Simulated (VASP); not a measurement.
# LaSb (P6_3/mmc) in VASP: further runs

LaSb is run at these levels: PBEsol; tasks: single point, relaxation of shape and atoms at fixed volume.

All numbers are computed with VASP 6.6.1; they aren't measurements. Logs are shortened: lines on timing, memory, paths and dates and some standing lists are left out, and cuts for length are marked.

### Step 1. The cell of the first run

Symmetry: P6_3/mmc, No. 194, hexagonal system. The conventional cell has a = 5.477 Å, b = 5.477 Å, c = 6.400 Å, α = 90.00°, β = 90.00°, γ = 120.00°. La (site symmetry -6m2) has 5 Sb at 3.16 to 3.20 Å within 4.2 Å. Within 4.2 Å of Sb (site symmetry -6m2) lie 5 La at 3.16 to 3.20 Å.

### Step 2. Single point, PBEsol

Input file INCAR:

```
PREC = Accurate
ENCUT = 520
EDIFF = 1E-6
ISMEAR = 0
SIGMA = 0.05
LREAL = False
LASPH = True
NELM = 100
ALGO = Normal
ISIF = 2
LWAVE = False
LCHARG = False
GGA = PS
NBANDS = 24
```

Input file KPOINTS:

```
Automatic mesh
0
Gamma
  8 8 4
```

Input file POSCAR:

```
LaSb
1.0
    5.4774250453      0.0000000000      0.0000000000
   -2.7387125226      4.7435892365      0.0000000000
    0.0000000000      0.0000000000      6.4002341858
La Sb
2 2
Direct
    0.6666666667      0.3333333333      0.0625983804
    0.3333333333      0.6666666667      0.5625983804
    0.6666666667      0.3333333333      0.5626016196
    0.3333333333      0.6666666667      0.0626016196
```

Potentials or basis: VASP PAW PBE potentials, release 64 (La, Sb).

Run with:

```bash
cat potpaw_PBE.64/La/POTCAR potpaw_PBE.64/Sb/POTCAR > POTCAR
mpirun -np 1 vasp_std > vasp.out
```

OUTCAR:

```text
PREC = Accurate
   ENCUT = 520
   EDIFF = 1E-6
   ISMEAR = 0
   LREAL = False
   LASPH = True
   NELM = 100
   ISIF = 2
   GGA = PS

 ion  position               nearest neighbor table
   1  0.667  0.333  0.063-   4 3.16   4 3.16   4 3.16   3 3.20   3 3.20
   2  0.333  0.667  0.563-   3 3.16   3 3.16   3 3.16   4 3.20   4 3.20
   3  0.667  0.333  0.563-   2 3.16   2 3.16   2 3.16   1 3.20   1 3.20
   4  0.333  0.667  0.063-   1 3.16   1 3.16   1 3.16   2 3.20   2 3.20

  LATTYP: Found a hexagonal cell.
 ALAT       =     5.4774250453
 C/A-ratio  =     1.1684749920

  Lattice vectors:

 A1 = (   5.4774250453,   0.0000000000,   0.0000000000)
 A2 = (  -2.7387125226,   4.7435892365,   0.0000000000)
 A3 = (   0.0000000000,   0.0000000000,   6.4002341858)

Analysis of symmetry for initial positions (statically):
=====================================================================
 Subroutine PRICEL returns:
 Original cell was already a primitive cell.

 Routine SETGRP: Setting up the symmetry group for a
 hexagonal supercell.

 Subroutine GETGRP returns: Found 24 space group operations
 (whereof  6 operations were pure point group operations)
 out of a pool of 24 trial point group operations.

The static configuration has the point symmetry C_3v.
 The point group associated with its full space group is D_6h.

Analysis of symmetry for dynamics (positions and initial velocities):
=====================================================================
 Subroutine PRICEL returns:
 Original cell was already a primitive cell.

 Routine SETGRP: Setting up the symmetry group for a
 hexagonal supercell.

 Subroutine GETGRP returns: Found 24 space group operations
 (whereof  6 operations were pure point group operations)
 out of a pool of 24 trial point group operations.

The dynamic configuration has the point symmetry C_3v.
 The point group associated with its full space group is D_6h.

 Subroutine INISYM returns: Found 24 space group operations
 (whereof  6 operations are pure point group operations),
 and found     1 'primitive' translations

----------------------------------------------------------------------------------------

                                     Primitive cell

  volume of cell :     166.2951

  direct lattice vectors                    reciprocal lattice vectors
     5.477425045  0.000000000  0.000000000     0.182567537  0.105405417  0.000000000
    -2.738712523  4.743589237  0.000000000     0.000000000  0.210810833  0.000000000
     0.000000000  0.000000000  6.400234186     0.000000000  0.000000000  0.156244283

  length of vectors
     5.477425045  5.477425045  6.400234186     0.210810833  0.210810833  0.156244283

  position of ions in fractional coordinates (direct lattice)
     0.666666667  0.333333333  0.062598380
     0.333333333  0.666666667  0.562598380
     0.666666667  0.333333333  0.562601620
     0.333333333  0.666666667  0.062601620

  ion indices of the primitive-cell ions
   primitive index   ion index
                 1           1
                 2           2
                 3           3
                 4           4

----------------------------------------------------------------------------------------

 KPOINTS: Automatic mesh

Automatic generation of k-mesh.
 Grid dimensions read from file:
 generate k-points for:    8    8    4

 Generating k-lattice:

  Cartesian coordinates                     Fractional coordinates (reciprocal lattice)
     0.022820942  0.013175677  0.000000000     0.125000000  0.000000000  0.000000000
     0.000000000  0.026351354  0.000000000     0.000000000  0.125000000  0.000000000
     0.000000000  0.000000000  0.039061071     0.000000000  0.000000000  0.250000000

  Length of vectors
     0.026351354  0.026351354  0.039061071

  Shift w.r.t. Gamma in fractional coordinates (k-lattice)
     0.000000000  0.000000000  0.000000000

 Subroutine IBZKPT returns following result:
 ===========================================

 Found     30 irreducible k-points:

 Following reciprocal coordinates:
            Coordinates               Weight
  0.000000  0.000000  0.000000      1.000000
  0.125000  0.000000  0.000000      6.000000
  0.250000  0.000000  0.000000      6.000000
  0.375000  0.000000  0.000000      6.000000
  0.500000  0.000000  0.000000      3.000000
  0.125000  0.125000  0.000000      6.000000
[... 16 lines left out ...]
  0.250000  0.000000  0.500000      6.000000
  0.375000  0.000000  0.500000      6.000000
 [... further k-points ...]
   k-points           NKPTS =     30   k-points in BZ     NKDIM =     30   number of bands    NBANDS=     24
   number of dos      NEDOS =    301   number of ions     NIONS =      4
   total plane-waves  NPLWV =  84672
   dimension x,y,z NGX =    42 NGY =   42 NGZ =   48
   dimension x,y,z NGXF=    84 NGYF=   84 NGZF=   96
   ions per type =               2   2
   NGX,Y,Z   is equivalent  to a cutoff of  12.75, 12.75, 12.47 a.u.
   NGXF,Y,Z  is equivalent  to a cutoff of  25.49, 25.49, 24.94 a.u.
 SYSTEM =  unknown system
   PREC   = accura    normal or accurate (medium, high low for compatibility)
   ISTART =      0    job   : 0-new  1-cont  2-samecut
   ICHARG =      2    charge: 1-file 2-atom 10-const
   ISPIN  =      1    spin polarized calculation?
   LNONCOLLINEAR =      F non collinear calculations
   LSORBIT =      F    spin-orbit coupling
   LASPH  =      T    aspherical Exc in radial PAW
   ENCUT  =  520.0 eV  38.22 Ry    6.18 a.u.  10.18 10.18 11.90*2*pi/ulx,y,z
   NELM   =    100;   NELMIN=  2; NELMDL= -5     # of ELM steps
   EDIFF  = 0.1E-05   stopping-criterion for ELM
   LREAL  =      F    real-space projection
   EDIFFG = 0.1E-04   stopping-criterion for IOM
   NSW    =      0    number of steps for IOM
   IBRION =     -1    ionic relax: 0-MD 1-quasi-New 2-CG
   NFREE  =      0    steps in history (QN), initial steepest desc. (CG)
   ISIF   =      2    stress and relaxation
   ISYM   =      2    0-nonsym 1-usesym 2-fastsym
   POTIM  = 0.5000    time-step for ionic-motion
   TEBEG  =    0.0;   TEEND  =   0.0 temperature during run
   PSTRESS=    0.0 pullay stress
   NELECT =      32.0000    total number of electrons
   NUPDOWN=      -1.0000    fix difference up-down
   EMIN   =  10.00;   EMAX   =-10.00  energy-range for DOS
   EFERMI =   0.00;   METHOD = LEGACY
   ISMEAR =     0;   SIGMA  =   0.05  broadening in eV -4-tet -1-fermi 0-gaus
   EFERMI_NEDOS =   21; number of points for ismear=-14 and -15
   IALGO  =     38    algorithm
   IMIX   =      4    mixing-type and parameters
     AMIX     =   0.40;   BMIX     =  1.00
     AMIX_MAG =   1.60;   BMIX_MAG =  1.00
  volume/ion in A,a.u.               =      41.57       280.55
  Fermi-wavevector in a.u.,A,eV,Ry     =   0.945145  1.786065 12.154067  0.893299
  Thomas-Fermi vector in A             =   2.073018
   LORBIT       =      0    0 simple, 1 ext, 2 COOP (PROOUT), +10 PAW based schemes
   GGA     = PS    functional components
   LHFCALC =     F    Hartree Fock is set to
   AEXX    =    0.0000 exact exchange contribution
   IVDW    =     0    specifies the selected vdW correction
   LEPSILON=     F    determine dielectric tensor
   LRPA    =     F    only Hartree local field effects (RPA)
 non-spin polarized calculation
 Gauss-broadening in eV      SIGMA  =   0.05
  energy-cutoff  :      520.00
  volume of cell :      166.30
 maximum number of plane-waves:      4500
 NGX is ok and might be reduce to    42
   NGX = 21   NGY = 21   NGZ = 23

 number of electron      31.9999996 magnetization

 Free energy of the ion-electron system (eV)
  ---------------------------------------------------
  ext. energy  EPLUGINS =         0.00000000
  ---------------------------------------------------
  free energy    TOTEN  =       -23.60360690 eV

  energy without entropy =      -23.60303832  energy(sigma->0) =      -23.60332261

 E-fermi :   4.8622     XC(G=0):  -8.4621

 val. band max:        4.7953116852   @ k =   0.1250   0.0000   0.0000
 cond. band min:       4.8925328647   @ k =   0.3750   0.2500   0.0000
 fundamental gap:      0.0972211795
 Fermi energy:         4.8622418087

 k-point     1 :       0.0000    0.0000    0.0000
  band No.  band energies     occupation
      1     -27.9130      2.00000
      2     -27.8877      2.00000
      3     -11.7329      2.00000
      4     -11.6763      2.00000
      5     -11.6763      2.00000
      6     -11.5853      2.00000
[... 16 lines left out ...]
     23       6.8623      0.00000
     24       6.8855      0.00000

 k-point     2 :       0.1250    0.0000    0.0000
  band No.  band energies     occupation
      1     -27.9120      2.00000
      2     -27.8884      2.00000
      3     -11.7247      2.00000
      4     -11.6853      2.00000
      5     -11.6807      2.00000
      6     -11.5989      2.00000
[... 16 lines left out ...]
     23       6.8749      0.00000
     24       6.8871      0.00000

 k-point     3 :       0.2500    0.0000    0.0000
  band No.  band energies     occupation
      1     -27.9090      2.00000
      2     -27.8902      2.00000
      3     -11.7069      2.00000
      4     -11.7021      2.00000
      5     -11.6911      2.00000
      6     -11.6317      2.00000
[... 16 lines left out ...]
     23       6.8702      0.00000
     24       6.8789      0.00000

 k-point     4 :       0.3750    0.0000    0.0000
  band No.  band energies     occupation
      1     -27.9053      2.00000
      2     -27.8928      2.00000
      3     -11.7278      2.00000
      4     -11.7010      2.00000
      5     -11.6718      2.00000
      6     -11.6642      2.00000
[... 16 lines left out ...]
     23       6.8605      0.00000
     24       6.8691      0.00000

 k-point     5 :       0.5000    0.0000    0.0000
  band No.  band energies     occupation
      1     -27.9030      2.00000
      2     -27.8946      2.00000
      3     -11.7362      2.00000
      4     -11.7049      2.00000
      5     -11.6777      2.00000
      6     -11.6531      2.00000
[... 16 lines left out ...]
     23       6.8514      0.00000
     24       6.8735      0.00000

 k-point     6 :       0.1250    0.1250    0.0000
  band No.  band energies     occupation
      1     -27.9099      2.00000
      2     -27.8896      2.00000
      3     -11.7093      2.00000
      4     -11.6985      2.00000
      5     -11.6904      2.00000
      6     -11.6213      2.00000
[... 16 lines left out ...]
     23       6.8650      0.00000
     24       6.8910      0.00000
[... 379 lines left out ...]
 k-point    21 :       0.0000    0.0000    0.5000
  band No.  band energies     occupation
      1     -27.9006      2.00000
      2     -27.9006      2.00000
      3     -11.6388      2.00000
      4     -11.6388      2.00000
      5     -11.6301      2.00000
      6     -11.6301      2.00000
[... 16 lines left out ...]
     23       6.8955      0.00000
     24       6.9178      0.00000

 k-point    22 :       0.1250    0.0000    0.5000
  band No.  band energies     occupation
      1     -27.9004      2.00000
      2     -27.9004      2.00000
      3     -11.6926      2.00000
      4     -11.6926      2.00000
      5     -11.6323      2.00000
      6     -11.6323      2.00000
[... 16 lines left out ...]
     23       6.8847      0.00000
     24       6.8975      0.00000

 k-point    23 :       0.2500    0.0000    0.5000
  band No.  band energies     occupation
      1     -27.8998      2.00000
      2     -27.8998      2.00000
      3     -11.7499      2.00000
      4     -11.7499      2.00000
      5     -11.6376      2.00000
      6     -11.6376      2.00000
[... 16 lines left out ...]
     23       6.8628      0.00000
     24       6.8942      0.00000

 k-point    24 :       0.3750    0.0000    0.5000
  band No.  band energies     occupation
      1     -27.8993      2.00000
      2     -27.8993      2.00000
      3     -11.7925      2.00000
      4     -11.7925      2.00000
      5     -11.6428      2.00000
      6     -11.6428      2.00000
[... 16 lines left out ...]
     23       6.8018      0.00000
     24       6.8044      0.00000

 [... further k-points ...]

------------------------ aborting loop because EDIFF is reached ----------------------------------------

  FORCE on cell =-STRESS in cart. coord.  units (eV):
  Direction    XX          YY          ZZ          XY          YZ          ZX
  --------------------------------------------------------------------------------------
  -------------------------------------------------------------------------------------
  Total        0.1305297      0.1305297     -0.0102768      0.0000000      0.0000000      0.0000000
  in kB        1.2575942      1.2575942     -0.0990121      0.0000000      0.0000000      0.0000000
  external PRESSURE =       0.8053921 kB  Pullay stress =       0.0000000 kB

 VOLUME and BASIS-vectors are now :
 -----------------------------------------------------------------------------
  energy-cutoff  :      520.00
  volume of cell :      166.30
      direct lattice vectors                 reciprocal lattice vectors
     5.477425045  0.000000000  0.000000000     0.182567537  0.105405417  0.000000000
    -2.738712523  4.743589237  0.000000000     0.000000000  0.210810833  0.000000000
     0.000000000  0.000000000  6.400234186     0.000000000  0.000000000  0.156244283

 POSITION                                       TOTAL-FORCE (eV/Angst)
 -----------------------------------------------------------------------------------
      2.73871      1.58120      0.40064         0.000000      0.000000     -0.000000
     -0.00000      3.16239      3.60076        -0.000000     -0.000000      0.000000
      2.73871      1.58120      3.60078        -0.000000      0.000000      0.000000
     -0.00000      3.16239      0.40067         0.000000     -0.000000     -0.000000
 -----------------------------------------------------------------------------------
    total drift:                                0.000000     -0.000000     -0.005068

  FREE ENERGIE OF THE ION-ELECTRON SYSTEM (eV)
  ---------------------------------------------------
  free  energy   TOTEN  =       -23.6036069035 eV

  energy  without entropy=      -23.6030383155  energy(sigma->0) =      -23.60332261
```

Run time: 2.1 min. Hardware: 1 thread of Intel Xeon 8259CL, shared host; peak memory 0.36 GiB.

What came out:

```
Free energy            : -23.6036 eV
Pressure               : 0.1 GPa
Band gap on the k mesh : zero (bands 16 and 17 overlap by 0.15 eV)
```

Caveat: semilocal functionals underestimate gaps, and a narrow one can read as zero; the PAW data sets were made with another functional, which shifts forces and pressure a little; spin-orbit coupling is left out, which moves the levels of the heavy elements.

### Step 3. Single point, PBEsol (42.41 Å³/atom)

This run uses another cell than the first one, of 42.41 Å³/atom.

Input file INCAR:

```
PREC = Accurate ; ENCUT = 520
EDIFF = 1E-6 ; ISMEAR = 0
SIGMA = 0.05 ; LREAL = False
LASPH = True ; NELM = 100
ALGO = Normal ; ISIF = 2
LWAVE = False ; LCHARG = False
GGA = PS ; NBANDS = 24
```

Input file KPOINTS:

```
regular mesh
0
Gamma
  8 8 4
```

Input file POSCAR:

```
LaSb
1.0
    5.5217641772      0.0000000000      0.0000000000
   -2.7608820886      4.7819880512      0.0000000000
    0.0000000000      0.0000000000      6.4238177880
La Sb
2 2
Direct
    0.6666666667      0.3333333333      0.0626000000
    0.3333333333      0.6666666667      0.5626000000
    0.6666666667      0.3333333333      0.5626000000
    0.3333333333      0.6666666667      0.0626000000
```

Potentials or basis: VASP PAW PBE potentials, release 64 (La, Sb).

Run with:

```bash
cat potpaw_PBE.64/La/POTCAR potpaw_PBE.64/Sb/POTCAR > POTCAR
mpirun -np 1 vasp_std > vasp.out
```

Run time: 2 min. Hardware: 1 thread of Intel Xeon 8259CL, shared host; peak memory 0.36 GiB.

Results (log left out):

```
Free energy            : -23.5971 eV
Pressure               : -0.7 GPa
Band gap on the k mesh : zero (bands 16 and 17 overlap by 0.12 eV)
```

Levels at points of the mesh, in eV from the Fermi level:
```csv
k point,band 13,band 14,band 15,band 16,band 17,band 18,band 19,band 20
"(0.00, 0.00, 0.00)",-1.54,-1.54,-1.23,0.15,0.78,0.78,1.26,1.79
"(0.50, 0.00, 0.00)",-1.13,-1.06,-0.98,-0.49,0.42,1.10,1.24,1.73
"(0.00, 0.00, 0.50)",-1.78,-1.78,-1.78,-1.78,1.63,1.63,1.70,1.70
"(0.50, 0.00, 0.50)",-1.44,-1.44,-1.16,-1.16,1.39,1.39,1.70,1.70
```

Caveat: semilocal functionals underestimate gaps, and a narrow one can read as zero; the PAW data sets were made with another functional, which shifts forces and pressure a little; spin-orbit coupling is left out, which moves the levels of the heavy elements.

(Continued in part 2 of 2.)

The gap in the log of VASP goes by the Fermi energy; the results here count the filled bands.